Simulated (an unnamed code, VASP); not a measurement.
**SnO: VASP beside the unnamed code**

Wanted: the spread between two codes on one cell, functional and k mesh. The cell is generated by rule, not measured, and may not be a known phase. Of the first pair: The two relaxations start from unlike cells of this crystal (the structure described is the unnamed code's start), so only their ends are compared.

Calculated with the unnamed code; plane waves, with VASP 6.6.1 beside it; PBEsol.

The structure was built from a prototype and need not be the compound's stable phase.

### 1. Starting point

The structure is orthorhombic, space group Amm2 (No. 38). Conventional cell: a = 3.081 Å, b = 4.357 Å, c = 4.357 Å, α = 90.00°, β = 90.00°, γ = 90.00°. Nearest to Sn lie 2 O at 2.15 Å. Nearest to O lie 2 Sn at 2.15 Å. Farther neighbours and most contacts between anions are not listed.

### 2. The unnamed code: relaxation of cell and atoms, PBEsol

The unnamed code runs on its default PAW (the set named soft_2) files.

The relaxed volume is the usual yardstick between codes: in a stiff, nearly cubic crystal its relative difference is about their pressure difference at one cell divided by the bulk modulus.

File input.yaml:

```yaml
crystal:
  lattice:
    - [3.0805550157, 0.0, 0.0]
    - [0.0, 3.0805550157, 0.0]
    - [0.0, 0.0, 3.0805550157]
  atoms:
    - { symbol: Sn, position: [0.0, 0.0185614892, 0.0185614892] }
    - { symbol: O, position: [0.5, 0.3622767435, 0.3622767435] }
kpoints:
  mp_grid: { grid: [12, 12, 12] }
hamiltonian:
  xc: pbesol
scf:
  occupations: { method: methfessel_paxton, width: 0.15 }
output:
  forces: true
  stress: true
  eigenvalues: true
relax:
  adjacent_minimum: "off"
  f_tol: 0.002
  max_steps: 120
  cell: { stress_tol: 0.03 }
```

The run is started by

```console
dft run input.yaml --threads 4 --pin off --max-ram 7168MiB --backend cpu --events-out ev --progress --plain --runs-dir out
```

Numbers of over 12 decimals in the logs are rounded to 6 here.

The log of the run:

```text
Engine: dft, aarch64-unknown-linux-gnu
Pseudopotentials: kind: paw
Pseudopotential: Sn, paw, valence charge 14, recommended cutoff 420 eV (normal), Sn.paw
Pseudopotential: O, paw, valence charge 6, recommended cutoff 420 eV (normal), O.paw
Functional definition: PBEsol
  exchange = pbesol_x
  correlation = pbesol_c
Crystal: 2 atoms, lattice volume = 29.234 Å³
Basis set: ecut = 420 eV, 587 PW (Γ), exchange–correlation on 48×48×48 points (8 copies of the dense FFT grid, shifted against one another)
Bands: 14, of which v1, the nominal top of the filled ones, is band 10 counted from 1 (9 counted from 0)
Symmetry: 4 space group operations
Space group: Amm2 (ITA 38), of the structure as read, at distance tolerance 3.1e-5 Å
k-points: 301 of 1728 (time reversal used)
Non-local potential: Sn, projectors of the file, l = 0: 2, l = 1: 2, l = 2: 2, l = 3: 2
Non-local potential: O, projectors of the file, l = 0: 2, l = 1: 2, l = 2: 1
PAW form: soft (Blöchl's): semilocal exchange-correlation on the pseudo side does not see the compensation charge
PAW frozen core: Sn, regenerated for the run's functional, and the local potential with it (the file was generated under x = pbe(κ = 0.804, μ = 0.219515), c = pbe(β = 0.066725))
PAW frozen core: O, regenerated for the run's functional, and the local potential with it (the file was generated under x = pbe(κ = 0.804, μ = 0.219515), c = pbe(β = 0.066725))
PAW one-centre angular grid: Sn, 590 points (default); XC on 64 Gauss nodes
PAW one-centre angular grid: O, 110 points (default); XC on 64 Gauss nodes
Initial density: superposition of atomic densities (neutral atoms: chi_scale 0, normalization atom), corrected by the library's trained network
Initial wavefunctions: pseudopotential atomic-orbital guess
Functional: x = pbesol(κ = 0.804, μ = 0.123457), c = pbesol(β = 0.046)
SCF iter   1: F=—  HF=-6509.689327 eV  |F-HF|=—  |Δ(HF+E_count)|=         —  Δρ=1.48e-2  dr2=5.41e-2  ethr=1.77e-3  ⟨swp⟩=5.0  Hψ=22147  notcnv=0
preconditioner: auto → none  [metal: Δε(μ)=0.085 eV  Ē_g=20.599 eV  σ=0.150 eV  W_gap=0.45  n_scr=6 (ndim 8)  ℏωp=30.7 eV  f_vac=0.000  D(μ)=0.03/eV (n_scr^D=0)  sad-step TF]
SCF iter   2: F=—  HF=-6509.680076 eV  |F-HF|=—  |Δ(HF+E_count)|=   9.25e-3  S|Δr|=    0.00e0  Δρ=8.19e-3  dr2=1.90e-2  ethr=2.70e-4  ⟨swp⟩=1.0  Hψ=6626  notcnv=0
SCF iter   3: F=—  HF=-6509.675918 eV  |F-HF|=—  |Δ(HF+E_count)|=   4.16e-3  S|Δr|=    0.00e0  Δρ=6.35e-4  dr2=1.08e-4  ethr=9.50e-5  ⟨swp⟩=2.1  Hψ=4888  notcnv=0
SCF iter   4: F=—  HF=-6509.675927 eV  |F-HF|=—  |Δ(HF+E_count)|=   8.75e-6  S|Δr|=    0.00e0  Δρ=1.60e-4  dr2=4.61e-6  ethr=5.41e-7  ⟨swp⟩=2.0  Hψ=5542  notcnv=0
SCF iter   5: F=—  HF=-6509.675926 eV  |F-HF|=—  |Δ(HF+E_count)|=   7.38e-7  S|Δr|=    0.00e0  Δρ=2.47e-5  dr2=8.93e-8  ethr=5.00e-10  ⟨swp⟩=4.1  Hψ=22142  notcnv=0
SCF iter   6: F=-6509.675926 eV  HF=-6509.675926 eV  |F-HF|=1.02e-8  |Δ(HF+E_count)|=   2.45e-8  S|Δr|=    0.00e0  Δρ=7.81e-6  dr2=1.45e-8  ethr=4.46e-10  ⟨swp⟩=3.0  Hψ=16828  notcnv=0
SCF 1 converged in 6 iterations: F = -6509.675926 eV  dr2 = 1.45e-8
  greatest PAW one-centre occupation: 0.993 electrons in one spin orbital (limit 2), on the Sn atom at site 0 (counted from 0), in its partial waves of l = 2
relax step   1: F+E_penalty+E_count = -6509.67592610 eV  Δ(F+E_penalty+E_count) = +0.000e0 eV  max|allowed force component| = 1.918e-1 eV/Å  Δτ_max = 0.0000 Å  P = +9.369 GPa  Ω = 29.234 Å³  (6 SCF iters, dr2 threshold 1.00e-7 eV, accepted)
[...]
relax step  15: F+E_penalty+E_count = -6509.86365993 eV  Δ(F+E_penalty+E_count) = -2.021e-4 eV  max|allowed force component| = 5.840e-4 eV/Å  Δτ_max = 0.0000 Å  P = +0.015 GPa  Ω = 35.608 Å³  stress off target by 4.50e-2 GPa  SCF on the basis re-selected at this cell (its energy is not comparable with the rows above)  (5 SCF iters)
[...]
relax step  16: F+E_penalty+E_count = -6509.86364419 eV  Δ(F+E_penalty+E_count) = +1.574e-5 eV  max|allowed force component| = 5.989e-3 eV/Å  Δτ_max = 0.0001 Å  P = -0.037 GPa  Ω = 35.614 Å³  energy of the carried Pulay correction = -1.716e-5 eV  (4 SCF iters, dr2 threshold 5.05e-9 eV, accepted)
[...]
relax step  17: F+E_penalty+E_count = -6509.86363090 eV  Δ(F+E_penalty+E_count) = +1.330e-5 eV  max|allowed force component| = 7.850e-5 eV/Å  Δτ_max = 0.0005 Å  P = +0.001 GPa  Ω = 35.621 Å³  energy of the carried Pulay correction = -3.591e-5 eV  (3 SCF iters, dr2 threshold 8.61e-9 eV, accepted)
[...]
relax step  18: F+E_penalty+E_count = -6509.86366914 eV  Δ(F+E_penalty+E_count) = -3.825e-5 eV  max|allowed force component| = 5.142e-5 eV/Å  Δτ_max = 0.0000 Å  P = +0.001 GPa  Ω = 35.621 Å³  stress off target by 5.23e-3 GPa  SCF on the basis re-selected at this cell (its energy is not comparable with the rows above)  (4 SCF iters)
basis re-selected at this cell: Δ(F+E_penalty+E_count) = -3.825e-5 eV, ΔP = +0.000 GPa vs the last step (what re-selecting the basis moved, of the pressure what is left beyond the Pulay correction that the steps carried, after the strain that the cell walked since its last selection, with what the two solves' SCF thresholds leave and, on support functions, any second-order correction that the steps lacked; it is no m [...]
SCF converged after 4 iterations
Stability not checked: this state was not tested for a lower state beside it, because cold or Methfessel-Paxton smearing, or corrected tetrahedra, fill the levels in a way that the test cannot read (fill_not_monotonic; see scf.lower_state_search)
Free energy (F): -6509.863669 eV
Harris-Foulkes:  -6509.863669 eV  (|F-HF|=9.09e-13)
Internal energy: -6509.863669 eV  (E = F + TS)
E sigma→0 (E₀):  -6509.863669 eV
Fermi energy:    9.036974 eV
Step filling:    the computed levels leave a gap of 1.0371 eV = 6.9 smearing widths at the electron count; against every level under it full and every level over it empty, smearing changes F+E_penalty+E_count by +3.17e-7 meV and its σ→0 estimate by -1.71e-6 meV
--- Per-component energies (eV) ---
  E_band       = -99.906454
  E_kinetic    = 359.760666
  E_local      = -1233.791391  (includes V_loc(G=0)·N_el)
  E_nonlocal   = 17.846960
  E_hartree    = 667.081125
  E_xc         = -452.110056
  E_vxc        = -190.198741  (∫ρ·V_xc dr)
  E_paw        = -4215.724717  (= ΣΔE_a)
  E_vpaw       = -387.688548  (= ΣTr[D̂ρ^β])
  E_aug_tail   = 0.002361  (compensation charges beyond the density's cutoff)
  E_ewald      = -1653.248746
  E_core_change = 0.320128  (= ΣΔE_core)
  E_smearing   = 0.000000  (= −TS)
  E_closure    = 0.000000  (closes the sum)
  Σ components = -6509.863669   (vs F -6509.863669, Δ=0.00e0)
--- Forces (eV/Å), atoms counted from 1 ---
  atom   1  Sn    -0.00000000     0.00005142     0.00005142
  atom   2  O      0.00000000    -0.00005141    -0.00005141
  max |Σ_I F_I| component: 1.22e-8 eV/Å
--- Stress (GPa, compression-positive) ---
        0.002901       0.000000      -0.000000
        0.000000       0.000123       0.005106
       -0.000000       0.005106       0.000123
  P = ⅓ Tr σ = 0.0010 GPa (0.010 kbar)
--- Band table (eV; the first three rows and the last of 301) ---
  k-point 0: bands = [... 6 lower, 2.3721, 5.4146, 6.0943, 6.4096, 12.6794, 14.9529, 17.6675, 19.5077]
  k-point 1: bands = [... 6 lower, 2.3126, 5.4386, 6.0267, 6.4888, 12.6232, 14.8023, 17.6434, 19.2955]
  k-point 2: bands = [... 6 lower, 2.1404, 5.5063, 5.9364, 6.6483, 12.2826, 14.6672, 17.5763, 19.2354]
  k-point 300: bands = [... 6 lower, 2.8473, 4.1884, 5.7619, 7.2257, 9.5555, 12.0602, 12.3652, 18.4721]
--- Relaxed structure (14 steps of the walk, 14 accepted, 4 SCFs on fresh bases) ---
  F+E_penalty+E_count = -6509.86366914 eV   max|allowed force component| = 5.142e-5 eV/Å   (the final SCF, on the basis selected at the relaxed cell)
  cell:  # Å, volume = 35.6208 Å³
    - [3.187928, 0, 0]
    - [0, 3.345292, 0.131604]
    - [0, 0.131604, 3.345292]
  atoms:
    - { symbol: Sn, position: [0, 0.051300, 0.051300] }
    - { symbol: O, position: [0.500000, 0.329538, 0.329538] }
```

The job ended after 55 s (4 threads of Arm Neoverse V2, shared host).

### 3. VASP: relaxation of cell and atoms, PBEsol

Its own start cell and the same functional, mesh and smearing now go to VASP, with its own data sets.

Lines of VASP's logs that name or quote its potential files are left out.

File INCAR:

```
SYSTEM = SnO
PREC = Accurate
ENCUT = 600
EDIFF = 1E-07
NELM = 120
ISMEAR = 1
SIGMA = 0.15
LREAL = .FALSE.
ALGO = Normal
GGA = PS
NBANDS = 16
LORBIT = 11
LWAVE = .FALSE.
LCHARG = .FALSE.
ISIF = 3
IBRION = 2
NSW = 80
EDIFFG = -0.005
LASPH = .TRUE.
GGA_COMPAT = .FALSE.
NELMIN = 4
EFERMI = MIDGAP
KPAR = 2
```

File POSCAR:

```
SnO
1.0
    3.1910827198      0.0000000000      0.0000000000
    0.0000000000      3.3268178731      0.1411358692
    0.0000000000      0.1411358692      3.3268178731
Sn O
1 1
Direct
    0.0000000000      0.0497882459      0.0497882459
    0.5000000000      0.3310499473      0.3310499473
```

File KPOINTS:

```
Automatic mesh
0
Gamma
12 12 12
0 0 0
```

PAW data sets: Sn_d and O (PBE family, release 64).

The run is started by

```console
mpirun -np 2 vasp_std
```

The log of the run:

```text
[banner, memory and clock lines left out]
running    2 mpi-ranks, on    1 nodes
 distrk:  each k-point on    1 cores,    2 groups
 distr:  one band on    1 cores,    1 groups

 POSCAR found type information on POSCAR SnO
 POSCAR found :  2 types and       2 ions
|                                                                             |
|               ----> ADVICE to this user running VASP <----                  |
|                                                                             |
|     You enforced a specific xc type in the INCAR file but a different       |
|     [... a line on the potential file left out ...]
|     I HOPE YOU KNOW WHAT YOU ARE DOING!                                     |
|                                                                             |

 LDA part: xc-table for (Slater+PW92), standard interpolation
 POSCAR, INCAR and KPOINTS ok, starting setup
 FFT: planning ... GRIDC
 FFT: planning ... GRID_SOFT
 FFT: planning ... GRID
 WAVECAR not read
 entering main loop
       N       E                     dE             d eps       ncg     rms          rms(c)
DAV:   1     0.154218811495E+03    0.15422E+03   -0.10883E+04  9728   0.207E+03
DAV:   2     0.841453584198E+00   -0.15338E+03   -0.14704E+03 10928   0.434E+02
DAV:   3    -0.127298542560E+02   -0.13571E+02   -0.13517E+02 11304   0.111E+02
DAV:   4    -0.130181122519E+02   -0.28826E+00   -0.28820E+00 11384   0.176E+01
DAV:   5    -0.130264901155E+02   -0.83779E-02   -0.83778E-02 12800   0.285E+00    0.782E+00
DAV:   6    -0.114383643149E+02    0.15881E+01   -0.98906E+00 12296   0.434E+01    0.431E+00
DAV:   7    -0.112871273494E+02    0.15124E+00   -0.11458E+00 10776   0.817E+00    0.160E+00
DAV:   8    -0.112624086173E+02    0.24719E-01   -0.15995E-01 10488   0.388E+00    0.365E-01
DAV:   9    -0.112610893316E+02    0.13193E-02   -0.12176E-02 14608   0.988E-01    0.149E-01
DAV:  10    -0.112612855294E+02   -0.19620E-03   -0.15131E-03 11880   0.526E-01    0.451E-02
DAV:  11    -0.112612174922E+02    0.68037E-04   -0.26479E-04 14616   0.229E-01    0.163E-02
DAV:  12    -0.112612186016E+02   -0.11094E-05   -0.25705E-05 10688   0.443E-02    0.888E-03
DAV:  13    -0.112612178491E+02    0.75245E-06   -0.35388E-06 13440   0.217E-02    0.311E-03
DAV:  14    -0.112612177244E+02    0.12469E-06   -0.47985E-07 10184   0.883E-03    0.433E-04
DAV:  15    -0.112612176886E+02    0.35796E-07   -0.69034E-08  5448   0.218E-03
   1 F= -.11261218E+02 E0= -.11261297E+02  d E =-.112612E+02
 curvature:   0.00 expect dE= 0.000E+00 dE for cont linesearch  0.000E+00
 trial: gam= 0.00000 g(F)=  0.533E-06 g(S)=  0.123E-04 ort = 0.000E+00 (trialstep = 0.100E+01)
 search vector abs. value=  0.129E-04
 bond charge predicted
       N       E                     dE             d eps       ncg     rms          rms(c)
DAV:   1    -0.112612618946E+02   -0.44170E-04   -0.14846E-03 11248   0.350E-01    0.345E-02
DAV:   2    -0.112612396309E+02    0.22264E-04   -0.55871E-05 13208   0.104E-01    0.207E-02
DAV:   3    -0.112612285966E+02    0.11034E-04   -0.11096E-05 13520   0.625E-02    0.700E-03
DAV:   4    -0.112612275191E+02    0.10775E-05   -0.42287E-06 14360   0.248E-02    0.146E-03
DAV:   5    -0.112612274768E+02    0.42257E-07   -0.41604E-07 10224   0.638E-03
   2 F= -.11261227E+02 E0= -.11261307E+02  d E =-.978819E-05
 trial-energy change:   -0.000010  1 .order   -0.000010   -0.000013   -0.000007
 step:   2.2406(harm=  2.2406)  dis= 0.00018  next Energy=   -11.261232 (dE=-0.144E-04)
 reached required accuracy - stopping structural energy minimisation
```

OUTCAR, selected parts (step 3):

```text
ion  position               nearest neighbor table
   1  0.000  0.050  0.050-   2 2.11   2 2.11
   2  0.500  0.331  0.331-   1 2.11   1 2.11

  LATTYP: Found a base centered orthorhombic cell.
 ALAT       =     4.5052346953
 B/A-ratio  =     1.0886063763
 C/A-ratio  =     0.7083055458

 Subroutine GETGRP returns: Found  4 space group operations
 (whereof  4 operations were pure point group operations)

The static configuration has the point symmetry C_2v.

 Found    301 irreducible k-points:

   k-points           NKPTS =    301   k-points in BZ     NKDIM =    301   number of bands    NBANDS=     16

   dimension x,y,z NGX =    28 NGY =   28 NGZ =   28
   dimension x,y,z NGXF=    56 NGYF=   56 NGZF=   56

   ENCUT  =  600.0 eV  44.10 Ry    6.64 a.u.   6.37  6.65  6.65*2*pi/ulx,y,z

   NELECT =      20.0000    total number of electrons

 k-points in reciprocal lattice and weights: Automatic mesh
   0.00000000  0.00000000  0.00000000       0.001
   0.08333333  0.00000000  0.00000000       0.001
   0.16666667  0.00000000  0.00000000       0.001
   0.25000000  0.00000000  0.00000000       0.001
   0.33333333  0.00000000  0.00000000       0.001
   0.41666667  0.00000000  0.00000000       0.001
   0.50000000  0.00000000  0.00000000       0.001
   0.00000000  0.08333333 -0.00000000       0.002
   0.08333333  0.08333333 -0.00000000       0.005
[...]
0.41666667  0.50000000  0.50000000       0.001
   0.50000000  0.50000000  0.50000000       0.001

 average (electrostatic) potential at core
       1-100.2022       2 -68.7965

 E-fermi :   6.8826

 k-point     1 :       0.0000    0.0000    0.0000
  band No.  band energies     occupation
    ...
      6     -12.1257      2.00000
      7      -0.3023      2.00000
      8       2.7496      2.00000
      9       3.4416      2.00000
     10       3.7642      2.00000
     11      10.0871      0.00000
     12      12.3181      0.00000
     13      14.9713      0.00000
     14      16.8921      0.00000
     15      17.0789      0.00000
    ...

 k-point     2 :       0.0833    0.0000    0.0000
  band No.  band energies     occupation
    ...
      6     -12.0670      2.00000
      7      -0.4574      2.00000
      8       2.7724      2.00000
      9       3.5057      2.00000
     10       3.7759      2.00000
     11      10.1943      0.00000
     12      12.3491      0.00000
     13      14.4059      0.00000
     14      17.0269      0.00000
     15      17.0468      0.00000
    ...

 k-point     3 :       0.1667    0.0000    0.0000
  band No.  band energies     occupation
    ...
      6     -11.9051      2.00000
      7      -0.8832      2.00000
      8       2.8500      2.00000
      9       3.7098      2.00000
     10       3.8084      2.00000
     11      10.5076      0.00000
     12      11.8018      0.00000
     13      14.1342      0.00000
     14      16.8744      0.00000
     15      17.2153      0.00000
    ...

  Total       -0.0057787      0.0076622      0.0076622      0.0000000      0.0036243      0.0000000
  in kB       -0.2626099      0.3482058      0.3482058      0.0000000      0.1647055      0.0000000
  external PRESSURE =       0.1446005 kB  Pullay stress =       0.0000000 kB

  energy-cutoff  :      600.00
  volume of cell :       35.26
      direct lattice vectors                 reciprocal lattice vectors
     3.189767997  0.000000000  0.000000000     0.313502424  0.000000000  0.000000000
     0.000000000  3.327582113  0.141554117     0.000000000  0.301063315 -0.012807122
     0.000000000  0.141554117  3.327582113     0.000000000 -0.012807122  0.301063315

 POSITION                                       TOTAL-FORCE (eV/Angst)
 -----------------------------------------------------------------------------------
      0.00000      0.17264      0.17264         0.000000     -0.001445     -0.001445
      1.59488      1.14854      1.14854         0.000000      0.001445      0.001445
 -----------------------------------------------------------------------------------
    total drift:                                0.000000      0.000329      0.000330

  FREE ENERGIE OF THE ION-ELECTRON SYSTEM (eV)
  ---------------------------------------------------
  free  energy   TOTEN  =       -11.2612274768 eV

  energy  without entropy=      -11.2614651232  energy(sigma->0) =      -11.26130669

 reached required accuracy - stopping structural energy minimisation

 total charge
# of ion       s       p       d       tot
------------------------------------------
    1        1.302   0.789  10.067  12.158
    2        1.580   3.339   0.000   4.920
--------------------------------------------------
tot          2.882   4.128  10.067  17.078

[... 3 further parts left out ...]
```

Methfessel-Paxton smearing is not meant for a cell with a gap. The run keeps the 4 symmetry operations of its start, so it cannot find a distortion of lower symmetry.

### 4. Comparison

Known differences besides the potentials themselves: the cutoff is 420 eV in the unnamed code and 600 eV in VASP; the unnamed code makes its cores anew for this functional, VASP keeps those of its PBE data sets; the unnamed code adds a Pulay correction to the stress that steers its cell, VASP none. Total energies have different zeros and are not compared.

Compared:

```tsv
quantity	unnamed code	VASP	difference
volume (Å³)	35.62	35.26	+1.04 %
edge a after relaxation, in the typed setting (Å)	3.188	3.190	-0.06 %
edge b after relaxation, in the typed setting (Å)	3.348	3.331	+0.52 %
```

(Part 1 of 2 ends here.)

[Lines on the potential files, build, host, timing and source positions are cut from VASP's logs without a mark.]

[Logs are printed without paths, hosts, clocks, repeated set-up lines and the standing remarks that a program may print on its own settings, such as how far it seeks lower states.]

[Hosts, paths, dates, database ids (printed as entryN), source tags and the programs' standing remarks are cut or masked in the printed files.]

[VASP runs that did not converge can be left out without a line of their own.]
